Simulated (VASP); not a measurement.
The cell holds one PdIn (CsCl type) (110) slab, with vacuum along c, ions free to move until forces fall under 0.03 eV/Å, no reconstruction beyond this cell, dipole correction on.

Here is the system:

```
InPd
1.0
    4.68029     0.00000     0.00000
    0.00000     3.30946     0.00000
    0.00000     0.00000    24.63503
In Pd
4 4
Cartesian
  3.51022   1.65473   8.68206
  1.17007   1.65473  11.11427
  3.51022   1.65473  13.52076
  1.17007   1.65473  15.95297
  1.17007   0.00000   8.92007
  3.51022   0.00000  11.23649
  1.17007   0.00000  13.39854
  3.51022   0.00000  15.71496
```

These are PBE GGA, VASP's PBE PAW potentials (set 64) (plane waves; VASP) values and carry that method's errors. Settings: 400 eV cut-off, 6×8×1 Γ-centred mesh, first-order Methfessel-Paxton smearing of 0.10 eV, potentials In_d Pd.

Slab and bulk use different k-meshes, so the surface energy is good to a few per cent at best. Unless said otherwise, spin-orbit coupling is left out, though it shifts the bands of the heavy elements here.

Task: Predict its surface energy, work function, band gap (on the k-mesh).

Result: 
| Item | Value |
|---|---|
| surface energy | 0.70 J/m² |
| work function | 4.49 eV |
| band gap (on the k-mesh) | none (metal, semimetal or under 0.01 eV) |

The cell is a thin slab with vacuum, built from PdIn (CsCl type): (110) face.
